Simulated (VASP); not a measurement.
Level of theory: PBEsol GGA, VASP's PBE PAW potentials (set 64) (plane waves; VASP 6.6.1).

VASP input:

**KPOINTS**
```
k-points along high-symmetry lines
15
Line-mode
Reciprocal
  0.000000   0.000000   0.000000 ! GAMMA
  0.500000   0.000000   0.500000 ! X

  0.500000   0.000000   0.500000 ! X
  0.625000   0.250000   0.625000 ! U

  0.375000   0.375000   0.750000 ! K
  0.000000   0.000000   0.000000 ! GAMMA

  0.000000   0.000000   0.000000 ! GAMMA
  0.500000   0.500000   0.500000 ! L

  0.500000   0.500000   0.500000 ! L
  0.500000   0.250000   0.750000 ! W

  0.500000   0.250000   0.750000 ! W
  0.500000   0.000000   0.500000 ! X
```

**INCAR**
```
! general
SYSTEM  = Sn
PREC    = Accurate
ENCUT   = 520
LREAL   = F
LASPH   = T
ICHARG  = 11

! electronic loop
EDIFF   = 1E-7
NELM    = 100
ALGO    = Normal
LMAXMIX = 4

! smearing
ISMEAR  = 0
SIGMA   = 0.05

! functional
GGA     = PS

! output
LWAVE   = F
LCHARG  = F
LORBIT  = 11
```

File POSCAR:
```
Sn
4.6217550
  0.0000000000   0.7071067656   0.7071067656
  0.7071067656   0.0000000000   0.7071067656
  0.7071067656   0.7071067656   0.0000000000
Sn
2
Direct
  0.0000000000   0.0000000000   0.0000000000
  0.2500000000   0.2500000000   0.2500000000
```

POTCAR, in this order: Sn_d (PBE.64 set). Program: vasp_std. Read from the step before: CHGCAR.

The resulting files:

File OSZICAR:
```
       N       E                     dE             d eps       ncg     rms          rms(c)
DAV:   1     0.205085631982E+03    0.20509E+03   -0.15067E+04  3244   0.221E+03
DAV:   2     0.127143259446E+02   -0.19237E+03   -0.19039E+03  3250   0.437E+02
DAV:   3    -0.637074577874E+01   -0.19085E+02   -0.18762E+02  3650   0.144E+02
DAV:   4    -0.702584285958E+01   -0.65510E+00   -0.64873E+00  3568   0.284E+01
DAV:   5    -0.705318600876E+01   -0.27343E-01   -0.27307E-01  4410   0.545E+00
DAV:   6    -0.705390113374E+01   -0.71512E-03   -0.71509E-03  3806   0.727E-01
DAV:   7    -0.705393794002E+01   -0.36806E-04   -0.36806E-04  4552   0.144E-01
DAV:   8    -0.705393894828E+01   -0.10083E-05   -0.10077E-05  3972   0.205E-02
DAV:   9    -0.705393897004E+01   -0.21756E-07   -0.22621E-07  2470   0.332E-03
   1 F= -.70539390E+01 E0= -.70519123E+01  d E =-.405334E-02
```

**OUTCAR**
```
 val. band max:        5.3005219388   @ k =   0.5000   0.4821   0.5179

 cond. band min:       5.3252189410   @ k =   0.0357   0.0357   0.0357



 k-point     1 :       0.0000    0.0000    0.0000
  band No.  band energies     occupation
      1     -16.2920      2.00000
      2     -16.2920      2.00000
      3     -16.2920      2.00000
      4     -16.2346      2.00000
      5     -16.2346      2.00000
      6     -15.9401      2.00000
      7     -15.9401      2.00000
      8     -15.9401      2.00000
      9     -15.9331      2.00000
     10     -15.9331      2.00000
     11      -5.2229      2.00000
     12       4.4253      2.00000
     13       5.3527      0.36145
     14       5.3527      0.36144
     15       5.3527      0.36144
     16       7.4126      0.00000
     17       7.4126      0.00000
     18       7.4126      0.00000

 k-point     2 :       0.0357    0.0000    0.0357
  band No.  band energies     occupation
      1     -16.2931      2.00000
      2     -16.2927      2.00000
      3     -16.2927      2.00000
      4     -16.2336      2.00000
      5     -16.2316      2.00000
      6     -15.9502      2.00000
      7     -15.9391      2.00000
      8     -15.9391      2.00000
      9     -15.9340      2.00000
     10     -15.9253      2.00000
     11      -5.2067      2.00000
     12       4.1708      2.00000
     13       5.2706      1.84149
     14       5.2706      1.84149
     15       5.6005      0.00000
     16       7.3543      0.00000
     17       7.5148      0.00000
     18       7.5148      0.00000

 k-point     3 :       0.0714    0.0000    0.0714
  band No.  band energies     occupation
      1     -16.2955      2.00000
      2     -16.2948      2.00000
      3     -16.2948      2.00000
      4     -16.2307      2.00000
      5     -16.2236      2.00000
      6     -15.9651      2.00000
      7     -15.9368      2.00000
      8     -15.9361      2.00000
      9     -15.9361      2.00000
     10     -15.9170      2.00000
...
```

The density is held fixed in this step, so its total energy and stress have no physical meaning. Unless said otherwise, spin-orbit coupling is left out, though it shifts the bands of the heavy elements here.

The compound is Sn in the diamond structure, grey tin, stable below 13 °C. It was relaxed first. It has no gap at this level: the threefold level at Γ is partly filled. The lines "val. band max" and "cond. band min" only give the sampled states next to the Fermi level, below and above it, so their difference isn't a band gap.
